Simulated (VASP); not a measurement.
Computed with PBE GGA, VASP's PBE PAW potentials (set 64) (plane waves; VASP).

VASP ran on this input.

**INCAR**
```
SYSTEM = SnS2
PREC = Accurate; ENCUT = 520; LREAL = .FALSE.
LASPH = .TRUE.
EDIFF = 1E-6; NELM = 100; ALGO = Normal
LMAXMIX = 4
ISMEAR = 0; SIGMA = 0.05
GGA = PE
IBRION = 2; NSW = 60; ISIF = 3
EDIFFG = -0.01
LWAVE = .FALSE.; LCHARG = .FALSE.
```

**KPOINTS**
```
Automatic mesh
0
Gamma
8 8 4
0 0 0
```

POSCAR:
```
SnS2
1.0
  1.8496374679  -3.2036663564   0.0000000000
  1.8496374679   3.2036663564   0.0000000000
  0.0000000000   0.0000000000   6.9566951509
Sn S
1 2
Cartesian
  0.0000000000   0.0000000000   0.0000000000
  1.8496374679   1.0678909212   1.4778434655
  1.8496374679  -1.0678909212   5.4788516854
```

POTCAR, in this order: Sn_d S (PBE.64 set). Program: vasp_std.

The run wrote:

File OSZICAR:
```
       N       E                     dE             d eps       ncg     rms          rms(c)
DAV:   1     0.203086243408E+03    0.20309E+03   -0.12668E+04  1190   0.168E+03
DAV:   2     0.928590029019E+01   -0.19380E+03   -0.19040E+03  1315   0.390E+02
DAV:   3    -0.130346434146E+02   -0.22321E+02   -0.21768E+02  1500   0.126E+02
DAV:   4    -0.137215781209E+02   -0.68693E+00   -0.68639E+00  1526   0.243E+01
DAV:   5    -0.137415252275E+02   -0.19947E-01   -0.19945E-01  1848   0.398E+00    0.815E+00
DAV:   6    -0.132455420151E+02    0.49598E+00   -0.12537E+00  1764   0.124E+01    0.597E+00
DAV:   7    -0.132230637178E+02    0.22478E-01   -0.29963E-01  1575   0.381E+00    0.188E+00
DAV:   8    -0.132222344761E+02    0.82924E-03   -0.29295E-02  1611   0.182E+00    0.615E-01
DAV:   9    -0.132226960057E+02   -0.46153E-03   -0.25804E-03  1571   0.437E-01    0.142E-01
DAV:  10    -0.132226973490E+02   -0.13433E-05   -0.33055E-04  1750   0.156E-01    0.782E-02
DAV:  11    -0.132227561922E+02   -0.58843E-04   -0.93432E-05  1439   0.644E-02    0.241E-02
DAV:  12    -0.132227551789E+02    0.10132E-05   -0.37827E-06  1600   0.147E-02    0.168E-02
DAV:  13    -0.132227573892E+02   -0.22103E-05   -0.48617E-06  1381   0.172E-02    0.500E-03
DAV:  14    -0.132227573532E+02    0.36075E-07   -0.26275E-07   955   0.362E-03
   1 F= -.13222757E+02 E0= -.13222757E+02  d E =-.132228E+02
```

**OUTCAR**
```
------------------------ aborting loop because EDIFF is reached ----------------------------------------
  FORCE on cell =-STRESS in cart. coord.  units (eV):
  Direction    XX          YY          ZZ          XY          YZ          ZX
  --------------------------------------------------------------------------------------
  Total        0.0185442      0.0185442      0.0001211      0.0000000      0.0000000      0.0000000
  in kB        0.3603732      0.3603733      0.0023535      0.0000000      0.0000000      0.0000000
  external PRESSURE =       0.2410333 kB  Pullay stress =       0.0000000 kB
  volume of cell :       82.45
      direct lattice vectors                 reciprocal lattice vectors
     1.849637468 -3.203666356  0.000000000     0.270323244 -0.156071184  0.000000000
     1.849637468  3.203666356  0.000000000     0.270323244  0.156071184  0.000000000
     0.000000000  0.000000000  6.956695151     0.000000000  0.000000000  0.143746417
  FREE ENERGIE OF THE ION-ELECTRON SYSTEM (eV)
  ---------------------------------------------------
  free  energy   TOTEN  =       -13.2227573532 eV

  energy  without entropy=      -13.2227573532  energy(sigma->0) =      -13.22275735

 reached required accuracy - stopping structural energy minimisation
```
(Selected blocks of OUTCAR.)

Without a dispersion term in the relaxation, distances and binding between the weakly bound layers, chains or molecules are unreliable, and so is what depends on them.

The compound is SnS2 in the 1T layered structure. It was relaxed first, which changed the volume by +21 %. The start is the result of an earlier pass.
